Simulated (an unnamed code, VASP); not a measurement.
**One calculation of NaTlP2, two programs**

```xyz
4
Lattice="1.8636 3.2279 0.0000 -1.8636 3.2279 0.0000 0.0000 -2.1519 7.7366" Properties=species:S:1:pos:R:3 pbc="T T T"
P     0.0000    0.0000    6.0010
P     0.0000    4.3039    1.7356
Na    0.0000    2.1519    3.8683
Tl    0.0000    0.0000    0.0000
```

Alike in both runs: functional PBE; k mesh 7 × 7 × 7; no spin polarisation.

The unnamed code relaxed the structure, and its values are those at the end. VASP's run is a single point on that final structure, the one shown.

|  | VASP | unnamed code |
| --- | --- | --- |
| version | VASP 6.6.1 | unnamed code |
| potentials or method | VASP PAW PBE potentials, release 64 (P, Na_pv, Tl_d) | PAW plane waves |
| plane-wave cutoff (eV) | 520 | 420 |
| occupations | fermi-dirac, width 0.1 eV | fermi-dirac |
| valence electrons in the cell | 30 | 32 |

VASP gave:

* pressure (GPa): -0.1
* rms of the force components (eV/Å): 0.003

What did the unnamed code give for the same quantities?

Pressure (GPa): 0.0; rms of the force components (eV/Å): 0.002.

The two sets of potentials don't hold the same shells in valence. The unnamed code warned: «structure_snapped_to_symmetry».

Spin-orbit coupling is left out, which matters for the levels of Tl.

Cost of the runs:

|  | unnamed code | VASP |
| --- | --- | --- |
| wall time | 48 s | not given |
| run on | 2 threads | 1 core |
| processor | Arm Neoverse V2 | Intel Xeon 6975P-C (Granite Rapids) |
| launch command | `dft run input.yaml --threads 2 --pin off --max-ram 3584MiB --backend cpu --events-out ev --progress --plain --runs-dir out` | `mpirun -np 1 vasp_std > vasp.out` |

Each run was timed once on a host shared with other jobs, which can slow it. The unnamed code's time covers its whole relaxation, of 18 steps. The unnamed code was a development build. These times show the scale of the cost.
